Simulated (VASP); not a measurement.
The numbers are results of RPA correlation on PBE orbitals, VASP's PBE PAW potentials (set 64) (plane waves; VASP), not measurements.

Input for VASP

### POSCAR
```
Al
1
    0.0000000000     1.9976320000     1.9976320000
    1.9976320000     0.0000000000     1.9976320000
    1.9976320000     1.9976320000     0.0000000000
Al
1
Direct
  0.0000000000   0.0000000000   0.0000000000
```

**INCAR**
```
SYSTEM = Al
PREC = Normal
ENCUT = 350
ALGO = ACFDT
LREAL = .FALSE.
LASPH = .TRUE.
ISMEAR = -1
SIGMA = 0.1
GGA = PE
LWAVE = .FALSE.
LCHARG = .FALSE.
NBANDS = 259
NOMEGA = 16
ENCUTGW = 220
```

KPOINTS:
```
Automatic mesh
0
Gamma
8 8 8
0 0 0
```

POTCAR, in this order: Al_GW (PBE.64 set). Program: vasp_std. Read from the step before: WAVECAR. No WAVEDER was found, which VASP accepts for metals.

The run wrote:

OUTCAR:
```
 ion  position               nearest neighbor table
   1  0.000  0.000  0.000-
  LATTYP: Found a face centered cubic cell.
 ALAT       =     3.9952640000
 Subroutine PRICEL returns:
 Original cell was already a primitive cell.
 Subroutine GETGRP returns: Found 48 space group operations
The static configuration has the point symmetry O_h .
The dynamic configuration has the point symmetry O_h .
 Subroutine INISYM returns: Found 48 space group operations
 Subroutine IBZKPT returns following result:
 Found     29 irreducible k-points:

 Following reciprocal coordinates:
            Coordinates               Weight
  0.000000  0.000000  0.000000      1.000000
  0.125000  0.000000  0.000000      8.000000
  0.250000  0.000000  0.000000      8.000000
  0.375000  0.000000  0.000000      8.000000
  0.500000  0.000000  0.000000      4.000000
  0.125000  0.125000  0.000000      6.000000
  0.250000  0.125000  0.000000     24.000000
  0.375000  0.125000  0.000000     24.000000
  0.500000  0.125000  0.000000     24.000000
 -0.375000  0.125000  0.000000     24.000000
 -0.250000  0.125000  0.000000     24.000000
 -0.125000  0.125000  0.000000     12.000000
  0.250000  0.250000  0.000000      6.000000
  0.375000  0.250000  0.000000     24.000000
  0.500000  0.250000  0.000000     24.000000
 -0.375000  0.250000  0.000000     24.000000
 -0.250000  0.250000  0.000000     12.000000
  0.375000  0.375000  0.000000      6.000000
  0.500000  0.375000  0.000000     24.000000
 -0.375000  0.375000  0.000000     12.000000
  0.500000  0.500000  0.000000      3.000000
  0.375000  0.250000  0.125000     24.000000
  0.500000  0.250000  0.125000     48.000000
 -0.375000  0.250000  0.125000     24.000000
  0.500000  0.375000  0.125000     24.000000
 -0.375000  0.375000  0.125000     48.000000
 -0.250000  0.375000  0.125000     24.000000
 -0.375000  0.500000  0.125000     12.000000
 -0.250000  0.500000  0.250000      6.000000
 Subroutine IBZKPT_HF returns following result:
   k-points           NKPTS =     29   k-points in BZ     NKDIM =    512   number of bands    NBANDS=    259
   number of dos      NEDOS =    301   number of ions     NIONS =      1
   total plane-waves  NPLWV =   2744
   dimension x,y,z NGX =    14 NGY =   14 NGZ =   14
   dimension x,y,z NGXF=    28 NGYF=   28 NGZF=   28
   ions per type =               1
   PREC   = normal    normal or accurate (medium, high low for compatibility)
   ISTART =      1    job   : 0-new  1-cont  2-samecut
   ICHARG =      0    charge: 1-file 2-atom 10-const
   ISPIN  =      1    spin polarized calculation?
   LNONCOLLINEAR =      F non collinear calculations
   LSORBIT =      F    spin-orbit coupling
   INIWAV =      1    electr: 0-lowe 1-rand  2-diag
   ENCUT  =  350.0 eV  25.72 Ry    5.07 a.u.   4.31  4.31  4.31*2*pi/ulx,y,z
   NELM   =     60;   NELMIN=  2; NELMDL=  0     # of ELM steps
   EDIFF  = 0.1E-03   stopping-criterion for ELM
   LREAL  =      F    real-space projection
   NLSPLINE    = F    spline interpolate recip. space projectors
   LMAXMIX     =    2 max onsite mixed and CHGCAR
   VOSKOWN=      0    Vosko Wilk Nusair interpolation
   EDIFFG = 0.1E-02   stopping-criterion for IOM
   NSW    =      0    number of steps for IOM
   NBLOCK =      1;   KBLOCK =      1    inner block; outer block
   IBRION =     -1    ionic relax: 0-MD 1-quasi-New 2-CG
   NFREE  =      0    steps in history (QN), initial steepest desc. (CG)
   ISIF   =      0    stress and relaxation
   ISYM   =      3    0-nonsym 1-usesym 2-fastsym
   TEIN   =    0.0    initial temperature
   TEBEG  =    0.0;   TEEND  =   0.0 temperature during run
   SMASS  =  -3.00    Nose mass-parameter (am)
...
```

**OSZICAR**
```
energies w=
    0.000    0.022    0.000    0.070    0.000    0.135    0.000    0.234
    0.000    0.393    0.000    0.662    0.000    1.125    0.000    1.939
    0.000    3.401    0.000    6.085    0.000   11.134    0.000   20.902
    0.000   40.423    0.000   81.167    0.000  173.246    0.000  443.987
NQ=   1    0.0000    0.0000    0.0000,
 performed       3525000 updates of chi_q(r,r)
NQ=   2    0.1250    0.0000    0.0000,
 performed       7050000 updates of chi_q(r,r)
NQ=   3    0.2500    0.0000    0.0000,
 performed      10575000 updates of chi_q(r,r)
NQ=   4    0.3750    0.0000    0.0000,
 performed      14100000 updates of chi_q(r,r)
NQ=   5    0.5000    0.0000    0.0000,
 performed      17631000 updates of chi_q(r,r)
NQ=   6    0.1250    0.1250    0.0000,
 performed      21156000 updates of chi_q(r,r)
NQ=   7    0.2500    0.1250    0.0000,
 performed      24681000 updates of chi_q(r,r)
NQ=   8    0.3750    0.1250    0.0000,
 performed      28208000 updates of chi_q(r,r)
NQ=   9    0.5000    0.1250    0.0000,
 performed      31735000 updates of chi_q(r,r)
NQ=  10   -0.3750    0.1250    0.0000,
 performed      35262000 updates of chi_q(r,r)
NQ=  11   -0.2500    0.1250    0.0000,
 performed      38789000 updates of chi_q(r,r)
NQ=  12   -0.1250    0.1250    0.0000,
 performed      42315000 updates of chi_q(r,r)
NQ=  13    0.2500    0.2500    0.0000,
 performed      45842000 updates of chi_q(r,r)
NQ=  14    0.3750    0.2500    0.0000,
 performed      49369000 updates of chi_q(r,r)
NQ=  15    0.5000    0.2500    0.0000,
 performed      52896000 updates of chi_q(r,r)
NQ=  16   -0.3750    0.2500    0.0000,
 performed      56423000 updates of chi_q(r,r)
NQ=  17   -0.2500    0.2500    0.0000,
 performed      59950000 updates of chi_q(r,r)
NQ=  18    0.3750    0.3750    0.0000,
 performed      63479000 updates of chi_q(r,r)
NQ=  19    0.5000    0.3750    0.0000,
 performed      67008000 updates of chi_q(r,r)
NQ=  20   -0.3750    0.3750    0.0000,
 performed      70537000 updates of chi_q(r,r)
NQ=  21    0.5000    0.5000    0.0000,
 performed      74066000 updates of chi_q(r,r)
NQ=  22    0.3750    0.2500    0.1250,
 performed      77593000 updates of chi_q(r,r)
NQ=  23    0.5000    0.2500    0.1250,
 performed      81120000 updates of chi_q(r,r)
NQ=  24   -0.3750    0.2500    0.1250,
 performed      84646000 updates of chi_q(r,r)
NQ=  25    0.5000    0.3750    0.1250,
 performed      88173000 updates of chi_q(r,r)
NQ=  26   -0.3750    0.3750    0.1250,
 performed      91700000 updates of chi_q(r,r)
NQ=  27   -0.2500    0.3750    0.1250,
 performed      95227000 updates of chi_q(r,r)
NQ=  28   -0.3750    0.5000    0.1250,
 performed      98756000 updates of chi_q(r,r)
NQ=  29   -0.2500    0.5000    0.2500,
 performed     102285000 updates of chi_q(r,r)
```

**OUTCAR**
```


      cutoff energy     smooth cutoff   RPA   correlation   Hartree contr. to MP2
---------------------------------------------------------------------------------
            220.000           176.000       -4.9129682808      -12.5621053772
            209.524           167.619       -4.9078360980      -12.5565391424
            199.547           159.637       -4.9023400644      -12.5505996350
            190.044           152.035       -4.8964647976      -12.5442826936
            180.995           144.796       -4.8901849195      -12.5375740027
            172.376           137.901       -4.8834576408      -12.5304375223
            164.167           131.334       -4.8762826264      -12.5228741231
            156.350           125.080       -4.8685733820      -12.5147935870
  linear regression
  converged value                           -4.9791778375      -12.6325381199
```
(Selected blocks of OUTCAR.)

The mesh is coarse, so the correlation energy is not converged in k-points.

The compound is Al in the fcc structure. This cell is one point of a volume scan, at 0.96 of the reference volume.
